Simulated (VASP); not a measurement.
Method: PBE GGA, VASP's PBE PAW potentials (set 64) (plane waves; VASP 6.6.1).

Input for VASP

**INCAR**
```
SYSTEM = PbI2
PREC = Accurate; ENCUT = 520; LREAL = .False.
LASPH = .True.
EDIFF = 1E-6; NELM = 100; ALGO = Normal
LMAXMIX = 4
ISMEAR = 0; SIGMA = 0.05
GGA = PE
LWAVE = .False.; LCHARG = .True.
```

**KPOINTS**
```
Automatic mesh
0
Gamma
5 5 3
0 0 0
```

### POSCAR
```
PbI2
1
    2.3373643354    -4.0484339551     0.0000000000
    2.3373643354     4.0484339551     0.0000000000
    0.0000000000    -0.0000000000     7.5728570962
Pb I
1 2
Direct
  1.0000000000   0.0000000000   0.0000000000
  0.3333330000   0.6666670000   0.2457358495
  0.6666670000   0.3333330000   0.7542641505
```

POTCAR, in this order: Pb_d I (PBE.64 set). Program: vasp_std.

**Question.** What will the output report for the number of irreducible k-points (NKPTS), largest plane-wave count, number of space-group operations, FFT grid (NGX, NGY, NGZ)?

**Answer.** 
The number of irreducible k-points (NKPTS) is 12. The largest plane-wave count comes out as 3877, the number of space-group operations comes out as 12 and the FFT grid (NGX, NGY, NGZ) is 36 × 36 × 56.

The compound is PbI2 in the 1T layered structure. It was relaxed first, which changed the volume by +14 %.
